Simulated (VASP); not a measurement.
VASP runs on CdTe (space group F-43m) share one base input (PBE GGA, plane waves, VASP's PBE PAW potentials (set 64)) and change the settings named in each case.

### KPOINTS
```
Automatic mesh
0
Gamma
9 9 9
0 0 0
```

### INCAR
```
SYSTEM = CdTe
PREC = Accurate
ENCUT = 300
EDIFF = 1E-6
NELM = 100
ALGO = Normal
LREAL = .FALSE.
LASPH = .TRUE.
ISMEAR = 0
SIGMA = 0.01
GGA = PE
LMAXMIX = 4
LWAVE = .FALSE.
LCHARG = .FALSE.
ISIF = 2
```

POSCAR:
```
CdTe
1
    0.0000000000     3.2919610000     3.2919610000
    3.2919610000     0.0000000000     3.2919610000
    3.2919610000     3.2919610000     0.0000000000
Cd Te
1 1
Direct
  0.0000000000   0.0000000000   0.0000000000
  0.2500000000   0.2500000000   0.2500000000
```

POTCAR, in this order: Cd Te (PBE.64 set). Program: vasp_std.

```csv
change,E(σ→0) (eV/atom),pressure (GPa)
base run,-2.4040,0.67
GGA = PS,-2.7388,?
"GGA_COMPAT = .FALSE., LNONCOLLINEAR = .TRUE., LSORBIT = .TRUE., MAGMOM = 0.0 0.0 0.0 0.0 0.0 0.0, program vasp_ncl",-2.4673,?
KPOINTS 2×2×2 Γ-centred mesh,-1.8019,3.95
```

Question: Fill in the missing entries.

Answer: 
- GGA_COMPAT = .FALSE., LNONCOLLINEAR = .TRUE., LSORBIT = .TRUE., MAGMOM = 0.0 0.0 0.0 0.0 0.0 0.0, program vasp_ncl, pressure (GPa): 0.70
- GGA = PS, pressure (GPa): -1.51

Energies of different potentials or functionals have different zeros.  Unless said otherwise, spin-orbit coupling is left out, though it shifts the bands of the heavy elements here. At 300 eV the pressure can carry a Pulay error.

Left out are runs that ran out of time, are held back, or changed the cell or the kind of run, fixed moments of cells without a moment, rows past the twelfth, gaps on odd meshes, pressures of charged cells and columns that move by less than the noise.

The structure comes from a computed database's CdTe entry; how it stands against other phases isn't given here. The cell was not relaxed at this level, its lattice was scaled by up to 2.5 %.
